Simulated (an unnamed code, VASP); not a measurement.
# CdF2: VASP beside the unnamed code, part 2 of 2

Aim: how closely do two programs agree when they are given the same cell, functional and k mesh? The cell is generated by rule, not measured, and may not be a known phase. The structure shown is the end of the unnamed-code relaxation below.

VASP 6.6.1 and the unnamed code.

So far: Starting point; the unnamed code: relaxation, PBEsol.

## (3) VASP: single point, PBEsol

Level of this step: VASP Kohn-Sham DFT of a periodic cell, PBEsol, VASP PAW PBE potentials, recommended; plane waves and PAW (F, Cd); invented cell (VASP).

The same cell, functional and mesh now go to VASP, with its own data sets.

Lines of VASP's logs that name or quote its potential files are left out.

The input, INCAR:

```
SYSTEM = CdF2
ALGO = Normal ; EDIFF = 1E-6
ENCUT = 520 ; GGA = PS
ISIF = 2 ; ISMEAR = 0
LASPH = .TRUE. ; LCHARG = .FALSE.
LREAL = .FALSE. ; LWAVE = .FALSE.
NBANDS = 35 ; NELM = 60
PREC = Accurate ; SIGMA = 0.01
```

The input, POSCAR:

```
CdF2
1.0
    3.8890000000      0.0000000000      0.0000000000
    0.0000000000      3.8890000000      0.0000000000
    0.0000000000      0.0000000000      5.2998283063
F Cd
4 2
Direct
    0.5000000000      0.0000000000      0.0000000000
    0.0000000000      0.5000000000      0.0000000000
    0.5000000000      0.0000000000      0.5000000000
    0.0000000000      0.5000000000      0.5000000000
    0.0000000000      0.0000000000      0.2500000000
    0.5000000000      0.5000000000      0.7500000000
```

The input, KPOINTS:

```
k-points
0
G
  6 6 4
  0 0 0
```

The projector-augmented-wave data sets are F and Cd (PBE family, release 64).

On the command line:

```bash
$ mpirun -np 1 vasp_std > vasp.out
```

Numbers of over 12 decimals in the logs are rounded to 6 here.

The program printed:

```text
[banner, memory and clock lines left out]
POSCAR found type information on POSCAR F Cd
 POSCAR found :  2 types and       6 ions
|                                                                             |
|                                                                             |
|     You enforced a specific xc type in the INCAR file but a different       |
|     [... a line on the potential file left out ...]
|     I HOPE YOU KNOW WHAT YOU ARE DOING!                                     |
|                                                                             |

 LDA part: xc-table for (Slater+PW92), standard interpolation
 POSCAR, INCAR and KPOINTS ok, starting setup
 FFT: planning ... GRIDC
 FFT: planning ... GRID_SOFT
 FFT: planning ... GRID
 WAVECAR not read
 entering main loop
N       E                     dE             d eps       ncg     rms          rms(c)
DAV:   1     0.454786800209E+03    0.45479E+03   -0.29869E+04  2100   0.152E+03
DAV:   2     0.130641090422E+01   -0.45348E+03   -0.43583E+03  2234   0.405E+02
DAV:   3    -0.258967165677E+02   -0.27203E+02   -0.27043E+02  2326   0.108E+02
DAV:   4    -0.260924880656E+02   -0.19577E+00   -0.19566E+00  2235   0.955E+00
DAV:   5    -0.260932031841E+02   -0.71512E-03   -0.71511E-03  2246   0.549E-01    0.129E+01
DAV:   6    -0.231450767971E+02    0.29481E+01   -0.73760E+00  2965   0.408E+01    0.971E+00
DAV:   7    -0.232027627317E+02   -0.57686E-01   -0.15541E+00  2115   0.908E+00    0.594E+00
DAV:   8    -0.231788918778E+02    0.23871E-01   -0.32116E-01  2224   0.422E+00    0.114E+00
DAV:   9    -0.231546387901E+02    0.24253E-01   -0.65435E-02  2645   0.266E+00    0.164E-01
DAV:  10    -0.231556559861E+02   -0.10172E-02   -0.93967E-03  2133   0.765E-01    0.177E-01
DAV:  11    -0.231558238201E+02   -0.16783E-03   -0.32002E-04  2187   0.165E-01    0.705E-02
DAV:  12    -0.231559807581E+02   -0.15694E-03   -0.19089E-04  2106   0.102E-01    0.225E-02
DAV:  13    -0.231559919780E+02   -0.11220E-04   -0.13662E-05  2297   0.244E-02    0.316E-03
DAV:  14    -0.231559930570E+02   -0.10790E-05   -0.17718E-06  1857   0.754E-03    0.236E-03
DAV:  15    -0.231559930915E+02   -0.34537E-07   -0.57384E-08  1496   0.215E-03
   1 F= -.23155993E+02 E0= -.23155993E+02  d E =-.126592E-15
```

Hardware: 1 MPI rank of an x86-64 processor (model not recorded), shared host.

Parts of OUTCAR (step 3):

```text
 ion  position               nearest neighbor table
   1  0.500  0.000  0.000-   5 2.35   6 2.35   6 2.35   5 2.35
   2  0.000  0.500  0.000-   5 2.35   6 2.35   5 2.35   6 2.35
   3  0.500  0.000  0.500-   5 2.35   6 2.35   6 2.35   5 2.35
   4  0.000  0.500  0.500-   5 2.35   6 2.35   5 2.35   6 2.35
   5  0.000  0.000  0.250-   1 2.35   2 2.35   3 2.35   4 2.35   2 2.35   4 2.35   1 2.35   3 2.35

   6  0.500  0.500  0.750-   1 2.35   2 2.35   3 2.35   4 2.35   1 2.35   3 2.35   2 2.35   4 2.35

   2 primitive cells build up your supercell.

   2 primitive cells build up your supercell.

----------------------------------------------------------------------------------------

  volume of cell :      40.0782

  direct lattice vectors                    reciprocal lattice vectors
    -1.944500000 -1.944500000 -2.649914153    -0.000000000 -0.257135510 -0.188685358
     1.944500000  1.944500000 -2.649914153     0.257135510  0.000000000 -0.188685358
     1.944500000 -1.944500000  2.649914153     0.257135510 -0.257135510  0.000000000

 Following reciprocal coordinates:
            Coordinates               Weight
  0.000000  0.000000  0.000000      1.000000
  0.166667  0.000000  0.000000      4.000000
  0.333333  0.000000  0.000000      4.000000
[...]
1     -21.7464      2.00000
      2     -21.7464      2.00000
      3     -21.5059      2.00000
      4     -21.5059      2.00000
      5      -6.7479      2.00000
      6      -6.7479      2.00000
      7      -6.4631      2.00000
      8      -6.4631      2.00000
      9      -6.2632      2.00000
     10      -6.2632      2.00000
     11      -6.0004      2.00000
     12      -6.0004      2.00000
     13      -5.9364      2.00000
     14      -5.9364      2.00000
     15      -4.9202      2.00000
     16      -4.9202      2.00000
     17      -4.0551      2.00000
     18      -4.0551      2.00000
     19      -3.9639      2.00000
     20      -3.9639      2.00000
     21      -2.3735      2.00000
     22      -2.3735      2.00000
     23      -2.0374      2.00000
     24      -2.0374      2.00000
     25      -1.7966      2.00000
     26      -1.7966      2.00000
     27       5.7343      0.00000
     28       5.7343      0.00000
     29       8.2376      0.00000
     30       8.2376      0.00000
     31      10.1634      0.00000
     32      10.1634      0.00000
     33      12.0572      0.00000
     34      12.0572      0.00000
     35      12.8604      0.00000

 k-point    20 :       0.5000    0.5000    0.2500
  band No.  band energies     occupation
      1     -21.7351      2.00000
      2     -21.7351      2.00000
      3     -21.5080      2.00000
      4     -21.5080      2.00000
      5      -6.8193      2.00000
      6      -6.8193      2.00000
      7      -6.3142      2.00000
      8      -6.3142      2.00000
      9      -6.1870      2.00000
     10      -6.1870      2.00000
     11      -6.0286      2.00000
     12      -6.0286      2.00000
     13      -5.9286      2.00000
     14      -5.9286      2.00000
     15      -4.9964      2.00000
     16      -4.9964      2.00000
     17      -4.2402      2.00000
     18      -4.2402      2.00000
     19      -4.0985      2.00000
     20      -4.0985      2.00000
     21      -2.2095      2.00000
     22      -2.2095      2.00000
     23      -2.0891      2.00000
     24      -2.0891      2.00000
     25      -1.6967      2.00000
     26      -1.6967      2.00000
     27       6.0991      0.00000
     28       6.0991      0.00000
     29       8.3184      0.00000
     30       8.3184      0.00000
     31       9.6735      0.00000
     32       9.6735      0.00000
     33      11.5252      0.00000
     34      11.5252      0.00000
     35      13.1238      0.00000

 k-point    21 :       0.0000    0.0000    0.5000
  band No.  band energies     occupation
      1     -21.9548      2.00000
      2     -21.9548      2.00000
      3     -21.3444      2.00000
      4     -21.3444      2.00000
      5      -6.8614      2.00000
      6      -6.8614      2.00000
      7      -6.8614      2.00000
      8      -6.8614      2.00000
      9      -6.4496      2.00000
     10      -6.4496      2.00000
     11      -6.3705      2.00000
     12      -6.3705      2.00000
     13      -5.9815      2.00000
     14      -5.9815      2.00000
     15      -3.9206      2.00000
     16      -3.9206      2.00000
     17      -3.4554      2.00000
     18      -3.4554      2.00000
     19      -3.4554      2.00000
     20      -3.4554      2.00000
     21      -2.1075      2.00000
     22      -2.1075      2.00000
     23      -1.9777      2.00000
     24      -1.9777      2.00000
     25      -1.9777      2.00000
     26      -1.9777      2.00000
     27       3.4038      0.00000
     28       3.4038      0.00000
     29       8.4980      0.00000
     30       8.4980      0.00000
     31      11.5606      0.00000
     32      11.5606      0.00000
     33      11.5606      0.00000
     34      11.5606      0.00000
     35      14.1590      0.00000

 k-point    22 :       0.1667    0.0000    0.5000
  band No.  band energies     occupation
      1     -21.9126      2.00000
      2     -21.9126      2.00000
      3     -21.3831      2.00000
      4     -21.3831      2.00000
      5      -6.8646      2.00000
      6      -6.8646      2.00000
      7      -6.8398      2.00000
      8      -6.8398      2.00000
      9      -6.3316      2.00000
     10      -6.3316      2.00000
     11      -6.2847      2.00000
     12      -6.2847      2.00000
     13      -5.9777      2.00000
     14      -5.9777      2.00000
     15      -4.1349      2.00000
     16      -4.1349      2.00000
     17      -3.4513      2.00000
     18      -3.4513      2.00000
     19      -3.3931      2.00000
     20      -3.3931      2.00000
     21      -2.3582      2.00000
     22      -2.3582      2.00000
     23      -2.0955      2.00000
     24      -2.0955      2.00000
     25      -1.9953      2.00000
     26      -1.9953      2.00000
     27       3.8102      0.00000
     28       3.8102      0.00000
     29       8.3560      0.00000
     30       8.3560      0.00000
     31      11.6078      0.00000
     32      11.6078      0.00000
     33      11.7205      0.00000
     34      11.7205      0.00000
     35      14.4876      0.00000

 [... further k-points ...]

------------------------ aborting loop because EDIFF is reached ----------------------------------------

  FORCE on cell =-STRESS in cart. coord.  units (eV):
  Direction    XX          YY          ZZ          XY          YZ          ZX
  --------------------------------------------------------------------------------------
  augment   132.46962   132.46962   132.74579     0.00000     0.00000     0.00000
  -------------------------------------------------------------------------------------
  Total       -1.7216884     -1.7216884      0.2930815      0.0000000      0.0000000     -0.0000000
  in kB      -34.4133892    -34.4133892      5.8581617      0.0000000      0.0000000     -0.0000000
  external PRESSURE =     -20.9895389 kB  Pullay stress =       0.0000000 kB

 VOLUME and BASIS-vectors are now :
 -----------------------------------------------------------------------------
  energy-cutoff  :      520.00
  volume of cell :       80.16
      direct lattice vectors                 reciprocal lattice vectors
     3.889000000  0.000000000  0.000000000     0.257135510  0.000000000  0.000000000
     0.000000000  3.889000000  0.000000000     0.000000000  0.257135510  0.000000000
     0.000000000  0.000000000  5.299828306     0.000000000  0.000000000  0.188685358

 POSITION                                       TOTAL-FORCE (eV/Angst)
 -----------------------------------------------------------------------------------
      1.94450      0.00000      0.00000         0.000000     -0.000000      0.000000
      0.00000      1.94450      0.00000         0.000000     -0.000000     -0.000000
      1.94450      0.00000      2.64991         0.000000     -0.000000     -0.000000
      0.00000      1.94450      2.64991         0.000000     -0.000000     -0.000000
      0.00000      0.00000      1.32496        -0.000000      0.000000      0.000000
      1.94450      1.94450      3.97487        -0.000000      0.000000      0.000000
 -----------------------------------------------------------------------------------
    total drift:                                0.000000      0.000000      0.000000

  FREE ENERGIE OF THE ION-ELECTRON SYSTEM (eV)
  ---------------------------------------------------
  free  energy   TOTEN  =       -23.1559930915 eV

  energy  without entropy=      -23.1559930915  energy(sigma->0) =      -23.15599309

[... 2 further parts left out ...]
```

The run ends at a pressure of -2.10 GPa.

## (4) Differences

Known differences besides the potentials themselves: fixed occupations in the unnamed code, narrow Gaussian smearing in VASP; the data sets hold 68 valence electrons in the unnamed code (on its default PAW (the set named soft_2) files) and 52 in VASP; the cutoff is 420 eV in the unnamed code and 520 eV in VASP; the unnamed code makes its cores anew for this functional, VASP keeps those of its PBE data sets; the unnamed code's pressure holds a Pulay correction, VASP's none. Total energies have different zeros and are not compared.

Compared:

```
              quantity  unnamed  VASP  difference
        pressure (GPa)   -2.74  -2.10       -0.64
gap on the k mesh (eV)   2.802  2.771      +0.031
```

A gap on the mesh is an upper bound, since the band edges may lie between its points.

## (5) Outcome

```yaml
difference_in_gap_on_the_k_mesh_single_point_pbesol: 0.031 eV
difference_in_pressure_single_point_pbesol: -0.64 GPa
```

The difference in pressure is -0.64 GPa (single point, PBEsol), within the 1 GPa picked in this series as the mark of a large difference. The data sets hold unlike numbers of valence electrons (68 in the unnamed code and 52 in VASP), so part of the differences may come from the potentials. 1 further pair of this series is not shown here. Such differences can come from data sets, numerical settings and the points named under the comparisons, not from the functional's error against experiment.

[Lines on the potential files, build, host, timing and source positions are cut from VASP's logs without a mark.]

[Logs are printed without paths, hosts, clocks, repeated set-up lines and the standing remarks that a program may print on its own settings, such as how far it seeks lower states.]

[Hosts, paths, dates, database ids (printed as entryN), source tags and the programs' standing remarks are cut or masked in the printed files.]

[VASP runs that did not converge can be left out without a line of their own.]
